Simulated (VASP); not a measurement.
Input of a VASP 6.6.1 run:

Contents of INCAR:

```
SYSTEM = Ba2Cd2Sb2SeF2
PREC = Accurate
ENCUT = 520
EDIFF = 1E-6
ISMEAR = 0
SIGMA = 0.1
LREAL = .FALSE.
LASPH = .TRUE.
NELM = 60
ALGO = Normal
ISIF = 2
LWAVE = .FALSE.
LCHARG = .FALSE.
GGA = PE
NBANDS = 47
```

Contents of KPOINTS:

```
regular mesh
0
G
  3 3 2
  0 0 0
```

The input POSCAR:

```
Ba2Cd2Sb2SeF2
1.0
    4.6384960000      0.0533360000     -0.0510700000
    0.0533360000      4.6239670000     -0.0623700000
   -0.1086260000     -0.1326610000     10.3609690000
Ba Cd Sb F Se
2 2 2 2 1
Direct
    0.2459329407      0.2681948067      0.3556735963
    0.7226515197      0.7222371394      0.6363892937
    0.2444704156      0.7112438285      1.0030006249
    0.7516153305      0.2456201994      0.9738193722
    0.2722110867      0.3321133892      0.8014714388
    0.7211065224      0.7847232240      0.1897862157
    0.2090429393      0.7334779122      0.5338281429
    0.7871630624      0.1849954611      0.4937550324
    0.1665291867      0.1668948875      0.0919068361
```

Potentials or basis: VASP PAW PBE potentials, release 64 (Ba_sv, Cd, Sb, F, Se).

Run with:

```sh
$ cat potpaw_PBE.64/Ba_sv/POTCAR potpaw_PBE.64/Cd/POTCAR potpaw_PBE.64/Sb/POTCAR potpaw_PBE.64/F/POTCAR potpaw_PBE.64/Se/POTCAR > POTCAR
$ mpirun -np 1 vasp_std > vasp.out
```

Estimate the largest force.

4.463 eV/Å.

Estimate the pressure.

12.3 GPa.

Forces on the atoms (eV/Å):
```
Ba   0.194  0.220  2.877
Ba   0.326  0.552 -0.178
Cd   0.882 -2.440 -1.546
Cd  -3.534  0.912 -2.568
Sb   0.096 -0.584 -0.986
Sb   0.238 -0.609  0.658
F    0.539 -0.048 -0.736
F   -0.555  0.581  0.154
Se   1.813  1.416  2.323
```

Caveat: the k mesh is coarse (spacing up to 0.45 Å⁻¹), so the values aren't converged. Spin-orbit coupling is left out, which matters for the levels of Ba, Sb.

Run time: the PBE single point behind this (9 atoms in its input) took 2.1 min (wall time) on one MPI rank of Intel Xeon Platinum 8488C (Sapphire Rapids). The host was shared with other jobs, which can slow a run.
